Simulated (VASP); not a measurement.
Calculation: PBE GGA, VASP's PBE PAW potentials (set 64) (plane waves; VASP 6.6.1).

A VASP calculation is set up with these files.

**KPOINTS**
```
Regular mesh
0
G
  6 6 6
0 0 0
```

**INCAR**
```
SYSTEM  =  K2S
PREC  =  Accurate; ENCUT  =  300; LREAL  =  .False.
LASPH  =  .True.
EDIFF  =  1E-6; NELM  =  100; ALGO  =  Normal
ISMEAR  =  -1; SIGMA  =  0.05
GGA  =  PE
ISIF  =  2
LWAVE  =  .False.; LCHARG  =  .False.
```

POSCAR:
```
K2S
1
    0.0000000000     3.7364920000     3.7364920000
    3.7364920000     0.0000000000     3.7364920000
    3.7364920000     3.7364920000     0.0000000000
K S
2 1
Direct
  0.2491000000   0.2464400000   0.2538820000
  0.7422160000   0.7594510000   0.7427050000
  0.0086830000  -0.0058910000   0.0034130000
```

POTCAR, in this order: K_sv S (PBE.64 set). Program: vasp_std.

Output of the run:

OSZICAR:
```
       N       E                     dE             d eps       ncg     rms          rms(c)
DAV:   1     0.110768670754E+03    0.11077E+03   -0.86541E+03  3640   0.854E+02
DAV:   2    -0.259350324200E+01   -0.11336E+03   -0.11140E+03  4392   0.262E+02
DAV:   3    -0.107198056864E+02   -0.81263E+01   -0.81121E+01  6984   0.548E+01
DAV:   4    -0.108640183677E+02   -0.14421E+00   -0.14420E+00  4936   0.697E+00
DAV:   5    -0.108688854004E+02   -0.48670E-02   -0.48670E-02  6104   0.892E-01    0.533E+00
DAV:   6    -0.947476075927E+01    0.13941E+01   -0.42722E+00  4464   0.861E+00    0.473E+00
DAV:   7    -0.939429388222E+01    0.80467E-01   -0.11053E+00  4456   0.380E+00    0.364E+00
DAV:   8    -0.941261285721E+01   -0.18319E-01   -0.24079E-01  3880   0.208E+00    0.568E-01
DAV:   9    -0.940599453289E+01    0.66183E-02   -0.71964E-02  4792   0.893E-01    0.511E-01
DAV:  10    -0.941141628824E+01   -0.54218E-02   -0.78539E-03  3624   0.392E-01    0.101E-01
DAV:  11    -0.941172755171E+01   -0.31126E-03   -0.26103E-03  4856   0.176E-01    0.412E-02
DAV:  12    -0.941198468863E+01   -0.25714E-03   -0.83374E-04  3656   0.104E-01    0.523E-02
DAV:  13    -0.941197889772E+01    0.57909E-05   -0.10188E-04  5024   0.317E-02    0.126E-02
DAV:  14    -0.941197965820E+01   -0.76048E-06   -0.28780E-06  3128   0.818E-03
   1 F= -.94119797E+01 E0= -.94119797E+01  d E =-.283160E-10
```

### OUTCAR
```
------------------------ aborting loop because EDIFF is reached ----------------------------------------
  FORCE on cell =-STRESS in cart. coord.  units (eV):
  Direction    XX          YY          ZZ          XY          YZ          ZX
  --------------------------------------------------------------------------------------
  Total       -0.1462412     -0.1553657     -0.1459268      0.0198684      0.0151119     -0.0803104
  in kB       -2.2457330     -2.3858517     -2.2409048      0.3051061      0.2320635     -1.2332754
  external PRESSURE =      -2.2908298 kB  Pullay stress =       0.0000000 kB
  volume of cell :      104.33
      direct lattice vectors                 reciprocal lattice vectors
     0.000000000  3.736492000  3.736492000    -0.133815354  0.133815354  0.133815354
     3.736492000  0.000000000  3.736492000     0.133815354 -0.133815354  0.133815354
     3.736492000  3.736492000  0.000000000     0.133815354  0.133815354 -0.133815354
  FREE ENERGIE OF THE ION-ELECTRON SYSTEM (eV)
  ---------------------------------------------------
  free  energy   TOTEN  =        -9.4119796582 eV

  energy  without entropy=       -9.4119796582  energy(sigma->0) =       -9.41197966
```
(Selected blocks of OUTCAR.)

OUTCAR:
```
 val. band max:       -0.4277678474   @ k =   0.5000   0.0000   0.5000

 cond. band min:       1.8739914652   @ k =   0.0000   0.0000   0.0000


 Fermi energy:         0.8075024244

 k-point     1 :       0.0000    0.0000    0.0000
  band No.  band energies     occupation
      1     -29.7114      2.00000
      2     -29.6372      2.00000
      3     -13.2993      2.00000
      4     -13.2972      2.00000
      5     -13.2904      2.00000
      6     -13.0784      2.00000
      7     -13.0737      2.00000
      8     -13.0713      2.00000
      9     -10.0289      2.00000
     10      -0.6166      2.00000
     11      -0.6079      2.00000
     12      -0.5943      2.00000
     13       1.8740      0.00000
     14       5.0208      0.00000
     15       5.0265      0.00000
     16       6.8963      0.00000

 k-point     2 :       0.1667    0.0000    0.0000
  band No.  band energies     occupation
      1     -29.7062      2.00000
      2     -29.6419      2.00000
      3     -13.2893      2.00000
      4     -13.2858      2.00000
      5     -13.2804      2.00000
      6     -13.1111      2.00000
      7     -13.0944      2.00000
      8     -13.0879      2.00000
      9      -9.9806      2.00000
     10      -0.7856      2.00000
     11      -0.5806      2.00000
     12      -0.5679      2.00000
     13       2.4059      0.00000
     14       5.0506      0.00000
     15       5.0670      0.00000
     16       6.3867      0.00000

 k-point     3 :       0.0000    0.1667    0.0000
  band No.  band energies     occupation
      1     -29.7063      2.00000
      2     -29.6419      2.00000
      3     -13.2934      2.00000
      4     -13.2843      2.00000
      5     -13.2776      2.00000
      6     -13.1142      2.00000
      7     -13.0901      2.00000
      8     -13.0875      2.00000
      9      -9.9840      2.00000
     10      -0.7747      2.00000
     11      -0.5874      2.00000
     12      -0.5804      2.00000
     13       2.4136      0.00000
...
```

At this cut-off the stress carries a Pulay error, which pulls relaxed volumes low.

The structure is a typed K2S crystal (Fm-3m). The cell was not relaxed at this level, atoms are displaced from their ideal sites.
